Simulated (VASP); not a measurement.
Calculation: optB86b-vdW, VASP's PBE PAW potentials (set 64) (plane waves; VASP).

VASP input:

POSCAR:
```
CsBr
1
    4.3541899178     0.0000000000     0.0000000000
    0.0000000000     4.3541899178     0.0000000000
    0.0000000000     0.0000000000     4.3541899178
Cs Br
1 1
Direct
  0.0000000000   0.0000000000   0.0000000000
  0.5000000000   0.5000000000   0.5000000000
```

**INCAR**
```
AGGAC  =  0.0
ALGO  =  Normal
EDIFF  =  1E-7
ENCUT  =  520
GGA  =  MK
ISIF  =  2
ISMEAR  =  0
LASPH  =  .TRUE.
LCHARG  =  .FALSE.
LMAXMIX  =  4
LREAL  =  .FALSE.
LUSE_VDW  =  .TRUE.
LWAVE  =  .FALSE.
NELM  =  100
PARAM1  =  0.1234
PARAM2  =  1.0
PREC  =  Accurate
SIGMA  =  0.05
SYSTEM  =  CsBr
```

### KPOINTS
```
Automatic mesh
0
Gamma
6 6 6
0 0 0
```

POTCAR, in this order: Cs_sv Br (PBE.64 set). Program: vasp_std.

Unless said otherwise, spin-orbit coupling is left out, though it shifts the bands of the heavy elements here.

Predict the energy per atom (σ→0), band gap (on the k-mesh).

```yaml
energy per atom (σ→0): -0.844 eV/atom
band gap (on the k-mesh): 4.29 eV
```

File OSZICAR:
```
...
DAV:   7    -0.168443545965E+01    0.38528E-01   -0.17446E-01   604   0.218E+00    0.548E-01
DAV:   8    -0.168678290756E+01   -0.23474E-02   -0.13585E-02   532   0.838E-01    0.939E-02
DAV:   9    -0.168723692766E+01   -0.45402E-03   -0.19782E-03   612   0.285E-01    0.735E-02
DAV:  10    -0.168731770645E+01   -0.80779E-04   -0.15657E-04   536   0.108E-01    0.936E-03
DAV:  11    -0.168732578161E+01   -0.80752E-05   -0.22184E-05   592   0.332E-02    0.426E-03
DAV:  12    -0.168732638453E+01   -0.60292E-06   -0.60683E-06   564   0.157E-02    0.124E-03
DAV:  13    -0.168732634334E+01    0.41191E-07   -0.21884E-07   532   0.354E-03
   1 F= -.16873263E+01 E0= -.16873263E+01  d E =-.953609E-14
```

The compound is CsBr in the CsCl type structure. This cell is one point of a volume scan, at 1.06 of the reference volume.
